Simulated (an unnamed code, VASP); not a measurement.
# NiSe2: VASP beside the unnamed code, part 2 of 2

Wanted: the spread between two codes on one cell, functional and k mesh. The cell is taken from a series of runs on this material, whose earlier steps may have relaxed, scaled, displaced or heated it; both programs get it as it stands.

VASP 6.6.1 and the unnamed code.

So far: The structure; VASP: zone-centre phonons, LDA.

## Step 3: unnamed code: zone-centre phonons, LDA

Level of this step: the unnamed code beside VASP: Kohn-Sham DFT, plane waves, LDA (unnamed code).

The unnamed code runs on its PAW soft_1 files.

The same cell, functional (in two slightly different forms), mesh and smearing now go to the unnamed code, which takes its cutoff from its data sets.

input.yaml

```yaml
crystal:
  lattice:
    - [3.3451446579, 0.0, 0.0]
    - [-1.672572329, 2.8969802531, 0.0]
    - [0.0, 0.0, 30.46]
  atoms:
    - { symbol: Ni, position: [0.3333333333, 0.6666666667, 0.3282994091] }
    - { symbol: Se, position: [0.6666666667, 0.3333333333, 0.3723234371] }
    - { symbol: Se, position: [0.6666666667, 0.3333333333, 0.2842753811] }
  periodic: [true, true, false]
kpoints:
  mp_grid: { grid: [18, 18, 1] }
hamiltonian:
  xc: lda
  pseudopotentials: { kind: paw, paw: { folder: soft_1 }, xc_functional: pbe }
scf:
  occupations: { method: methfessel_paxton, width: 0.2 }
output:
  eigenvalues: true
phonons:
  method: dfpt
```

The run is started by

```bash
$ dft run input.yaml --threads 4 --pin off --max-ram 16384MiB --backend cpu --events-out ev --progress --plain --runs-dir out
```

Numbers of over 12 decimals in the logs are rounded to 6 here.

The log of the run:

```text
Warning: crystal.symmetry: narrowed to the stabiliser of the run's FFT grids — unitary ops 12 → 6. A phonons.method: dfpt run fills in the rows of the dynamical matrix that it does not solve by its symmetry operations, which is exact only for operations that map its FFT grids onto themselves: filled in by any other, the frequencies could depend on the order in which like atoms are typed, or, by more than the grids' own error, on where the crystal sits among the grids' points. Excluded: 6 operations. The run can therefore solve more perturbations, solve them on more k-points, or both, and cost more. [rest of the remark cut]
Engine: dft, aarch64-unknown-linux-gnu
Pseudopotentials: kind: paw
Pseudopotential: Ni, paw, valence charge 18, recommended cutoff 420 eV (normal), soft_1/Ni.paw
Pseudopotential: Se, paw, valence charge 16, recommended cutoff 420 eV (normal), soft_1/Se.paw
Functional definition: SPW92
  exchange = slater_x
  correlation = pw_c
Crystal: 3 atoms, lattice volume = 295.182 Å³
Basis set: ecut = 420 eV, 5825 PW (Γ), exchange–correlation on 48×48×432 points (8 copies of the dense FFT grid, shifted against one another)
Bands: 30, of which v1, the nominal top of the filled ones, is band 25 counted from 1 (24 counted from 0)
Symmetry: 12 space group operations
k-points: 91 of 324 (irreducible under 2 space group operations, time reversal used)
Non-local potential: Ni, projectors of the file, l = 0: 3, l = 1: 2, l = 2: 3, l = 3: 1
Non-local potential: Se, projectors of the file, l = 0: 2, l = 1: 2, l = 2: 3, l = 3: 1
PAW form: soft (Blöchl's): semilocal exchange-correlation on the pseudo side does not see the compensation charge
PAW frozen core: Ni, regenerated for the run's functional, and the local potential with it (the file was generated under x = pbe(κ = 0.804, μ = 0.219515), c = pbe(β = 0.066725))
PAW frozen core: Se, regenerated for the run's functional, and the local potential with it (the file was generated under x = pbe(κ = 0.804, μ = 0.219515), c = pbe(β = 0.066725))
PAW one-centre angular grid: Ni, 590 points (default); XC on 64 Gauss nodes
PAW one-centre angular grid: Se, 590 points (default); XC on 64 Gauss nodes
Initial density: superposition of atomic densities (neutral atoms: chi_scale 0, normalization atom)
Initial wavefunctions: pseudopotential atomic-orbital guess
Functional: x = slater, c = lda
SCF iter   1: F=—  HF=-16541.753776 eV  |F-HF|=—  |Δ(HF+E_count)|=         —  Δρ=5.87e-2  dr2=1.27e1  ethr=3.10e-3  ⟨swp⟩=13.5  Hψ=17104  notcnv=0
preconditioner: auto → LDOS  [insulator: Δε(μ)=0.157 eV  Ē_g=9.883 eV  σ=0.200 eV  W_gap=0.61  n_scr=18 (ndim 8)  ℏωp=10.1 eV  f_vac=0.786  D(μ)=0.61/eV (n_scr^D=4)  ε∞_Penn≈2.1  β→1.0]
SCF iter   2: F=—  HF=-16545.294921 eV  |F-HF|=—  |Δ(HF+E_count)|=    3.54e0  S|Δr|=    0.00e0  Δρ=1.58e-1  dr2=8.47e1  ethr=3.10e-3  ⟨swp⟩=9.4  Hψ=25679  notcnv=0  recentre
automatic band count: the SCF goes on with 35 bands, as 30 were too few: they end inside the smearing window of the response
SCF iter   3: F=—  HF=-16540.483755 eV  |F-HF|=—  |Δ(HF+E_count)|=    4.81e0  S|Δr|=    0.00e0  Δρ=3.24e-2  dr2=3.61e0  ethr=3.10e-3  ⟨swp⟩=6.4  Hψ=9671  notcnv=0  defer=214
SCF iter   4: F=—  HF=-16540.091309 eV  |F-HF|=—  |Δ(HF+E_count)|=   3.92e-1  S|Δr|=    0.00e0  Δρ=6.52e-3  dr2=9.37e-2  ethr=3.10e-3  ⟨swp⟩=3.8  Hψ=5817  notcnv=0  defer=247
SCF iter   5: F=—  HF=-16540.078250 eV  |F-HF|=—  |Δ(HF+E_count)|=   1.31e-2  S|Δr|=    0.00e0  Δρ=1.25e-3  dr2=1.36e-2  ethr=1.87e-4  ⟨swp⟩=2.9  Hψ=5515  notcnv=0  defer=238
SCF iter   6: F=—  HF=-16540.076394 eV  |F-HF|=—  |Δ(HF+E_count)|=   1.86e-3  S|Δr|=    0.00e0  Δρ=6.47e-4  dr2=7.93e-4  ethr=2.72e-5  ⟨swp⟩=2.8  Hψ=4601  notcnv=0  defer=238
SCF iter   7: F=—  HF=-16540.076464 eV  |F-HF|=—  |Δ(HF+E_count)|=   7.00e-5  S|Δr|=    0.00e0  Δρ=2.86e-4  dr2=6.24e-4  ethr=1.59e-6  ⟨swp⟩=3.1  Hψ=5166  notcnv=0  defer=241
SCF iter   8: F=—  HF=-16540.076412 eV  |F-HF|=—  |Δ(HF+E_count)|=   5.22e-5  S|Δr|=    0.00e0  Δρ=2.14e-4  dr2=1.01e-4  ethr=1.25e-6  ⟨swp⟩=2.2  Hψ=3927  notcnv=0  defer=241
SCF iter   9: F=—  HF=-16540.076406 eV  |F-HF|=—  |Δ(HF+E_count)|=   5.77e-6  S|Δr|=    0.00e0  Δρ=2.88e-5  dr2=3.13e-6  ethr=2.02e-7  ⟨swp⟩=2.9  Hψ=4412  notcnv=0  defer=235
SCF iter  10: F=—  HF=-16540.076386 eV  |F-HF|=—  |Δ(HF+E_count)|=   2.00e-5  S|Δr|=    0.00e0  Δρ=3.58e-5  dr2=2.85e-6  ethr=6.26e-9  ⟨swp⟩=3.3  Hψ=5932  notcnv=0  defer=236
SCF iter  11: F=—  HF=-16540.076386 eV  |F-HF|=—  |Δ(HF+E_count)|=   9.56e-8  S|Δr|=    0.00e0  Δρ=1.65e-6  dr2=4.63e-9  ethr=5.70e-9  ⟨swp⟩=2.0  Hψ=3788  notcnv=0  defer=235
SCF iter  12: F=—  HF=-16540.076386 eV  |F-HF|=—  |Δ(HF+E_count)|=   7.03e-8  S|Δr|=    0.00e0  Δρ=5.92e-7  dr2=1.12e-9  ethr=9.25e-12  ⟨swp⟩=4.0  Hψ=7217  notcnv=0  defer=235
SCF iter  13: F=—  HF=-16540.076386 eV  |F-HF|=—  |Δ(HF+E_count)|=   2.53e-8  S|Δr|=    0.00e0  Δρ=1.66e-7  dr2=8.28e-11  ethr=2.24e-12  ⟨swp⟩=2.2  Hψ=4053  notcnv=0  defer=233
SCF iter  14: F=—  HF=-16540.076386 eV  |F-HF|=—  |Δ(HF+E_count)|=  4.62e-10  S|Δr|=    0.00e0  Δρ=9.83e-8  dr2=2.18e-11  ethr=1.00e-12  ⟨swp⟩=26.1  Hψ=29671  notcnv=0
SCF iter  15: F=-16540.076386 eV  HF=-16540.076386 eV  |F-HF|=1.46e-10  |Δ(HF+E_count)|=  3.78e-10  S|Δr|=    0.00e0  Δρ=1.87e-8  dr2=7.41e-13  ethr=1.00e-12  ⟨swp⟩=10.4  Hψ=16999  notcnv=0
the search or the solves at the SCF's close seem to have found levels that the self-consistency loop had missed (the run counts 2). By its estimate they hold under 1e-12 electrons; where the run keeps them, the occupations were computed again with them
SCF 1 converged in 15 iterations: F = -16540.076386 eV  dr2 = 7.41e-13
  greatest PAW one-centre occupation: 1.001 electrons in one spin orbital (limit 2), on the Ni atom at site 0 (counted from 0), in its partial waves of l = 1
DFPT response loops at Γ: preconditioner auto → none (partly filled bands, converged f_vac=0.788); β = 0.50; Broyden in place of MSR1
SCF converged after 15 iterations
Stability not checked: this state was not tested for a lower state beside it, because cold or Methfessel-Paxton smearing, or corrected tetrahedra, fill the levels in a way that the test cannot read (fill_not_monotonic; see scf.lower_state_search)
Free energy (F): -16540.076386 eV
Harris-Foulkes:  -16540.076386 eV  (|F-HF|=1.46e-10)
Internal energy: -16540.068261 eV  (E = F + TS)
E sigma→0 (E₀):  -16540.074355 eV
Entropy (-TS):   -0.008125 eV (-2.708 meV/atom)
Fermi energy:    -4.807939 eV
Step filling:    the computed levels leave a gap of 0.0360 eV = 0.2 smearing widths at the electron count; against every level under it full and every level over it empty, smearing changes F+E_penalty+E_count by -3.048 meV and its σ→0 estimate by -1.016 meV
--- Per-component energies (eV) ---
  E_band       = -1916.983146
  E_kinetic    = 564.523895
  E_local      = -154960.418484  (includes V_loc(G=0)·N_el)
  E_nonlocal   = -810.598425
  E_hartree    = 77303.416316
  E_xc         = -281.854235
  E_vxc        = -326.841440  (∫ρ·V_xc dr)
  E_paw        = -5683.442614  (= ΣΔE_a)
  E_vpaw       = -990.481328  (= ΣTr[D̂ρ^β])
  E_aug_tail   = 0.000009  (compensation charges beyond the density's cutoff)
  E_ewald      = 67323.436434
  E_core_change = 4.868841  (= ΣΔE_core)
  E_smearing   = -0.008125  (= −TS)
  E_closure    = 0.000000  (closes the sum)
  Σ components = -16540.076386   (vs F -16540.076386, Δ=0.00e0)
--- Band table (eV; the first three rows and the last of 91) ---
  k-point 0: bands = [... 21 lower, -6.7761, -6.1734, -3.7633, -3.7633, -3.4642, -3.4642, -0.9120 (-0.9123°), -0.3446 (-0.3502°), ... 6 higher]
  k-point 1: bands = [... 21 lower, -6.7912, -6.1163, -4.0178, -3.8540, -3.6873, -3.4686, -0.8112 (-0.8115°), -0.2860 (-0.2918°), ... 6 higher]
  k-point 2: bands = [... 21 lower, -6.8404, -5.9762, -4.5662, -4.2151, -4.1005, -3.4808, -0.6083 (-0.6087°), -0.1198 (-0.1256°), ... 6 higher]
  k-point 90: bands = [... 21 lower, -7.2803, -7.1510, -6.7316, -5.8574, -4.7844, -3.5524, -0.1142, 1.7956 (1.7957°), ... 6 higher]
  ° read free of the cell's end (the report's vacuum.weakly_bound_levels)
--- Phonons (Γ-DFPT): 6 representative perturbations + reference, on 91 of 324 k-points (Σ response iterations 32) ---
  ASR residual: 5.228e-5 → 0.000e0 eV/Å²; symmetrization residual: 1.978e-5 eV/Å²
  The last average, over the group as it would stand without the narrowing to the FFT grids, took up to 9.454e-6 eV/Å² of the zone centre's force constants
  ASR residual per site (eV/Å²): 3.69e-5 5.23e-5 2.43e-5
  Γ frequencies (cm⁻¹): 0.00 0.00 0.00 131.83 131.83 183.62 216.88 231.32 231.32
  non-analytic LO–TO correction: not included (Born effective charges unavailable; polar crystals: no LO–TO splitting at Γ)
```

Wall time 4 min (4 threads of Arm Neoverse V1, shared host); peak memory 2.6 GiB.

## Step 4: Side by side

Known differences besides the potentials themselves: the unnamed code cuts the interaction across the vacuum, VASP repeats the sheet without a dipole correction; the data sets hold 50 valence electrons in the unnamed code (on its PAW soft_1 files) and 22 in VASP; the cutoff is 420 eV in the unnamed code and 600 eV in VASP; VASP's log shows a relativistic correction to its local exchange, the unnamed code's none. Total energies have different zeros and are not compared.

Compared:

| quantity | unnamed code | VASP | difference |
| --- | --- | --- | --- |
| optical mode 1 to 2 (cm⁻¹) | 131.8 | 132.5 | -0.51 % |
| optical mode 3 (cm⁻¹) | 183.6 | 184.2 | -0.33 % |
| optical mode 4 (cm⁻¹) | 216.9 | 218.5 | -0.74 % |
| optical mode 5 to 6 (cm⁻¹) | 231.3 | 232.9 | -0.66 % |

Modes are paired by rising frequency, not by their patterns, so a pair may set unlike modes beside each other; they are those without the splitting of longitudinal modes. Where the cell holds vacuum, a pressure given here is an average over it and none of the material.

## Step 5: Summary of results

```json
{
  "r.m.s. difference of the optical zone-centre modes, each program's sorted by frequency (zone-centre phonons, LDA)": "1.2 cm⁻¹",
  "difference in optical mode 4 (zone-centre phonons, LDA)": "-0.7 %"
}
```

**Reading.** The r.m.s. difference of the optical zone-centre modes, each program's sorted by frequency is 1.2 cm⁻¹ (zone-centre phonons, LDA). The data sets hold unlike numbers of valence electrons (50 in the unnamed code and 22 in VASP), so part of the differences may come from the potentials. Among the rows given in per cent, the largest difference of the zone-centre phonons, LDA pair is in optical mode 4, -0.7 %. Such differences can come from data sets, numerical settings and the points named under the comparisons, not from the functional's error against experiment.

[Lines on the potential files, build, host, timing and source positions are cut from VASP's logs without a mark.]

[Logs are printed without paths, hosts, clocks, repeated set-up lines and the standing remarks that a program may print on its own settings, such as how far it seeks lower states.]

[Hosts, paths, dates, database ids (printed as entryN), source tags and the programs' standing remarks are cut or masked in the printed files.]

[VASP runs that did not converge can be left out without a line of their own.]
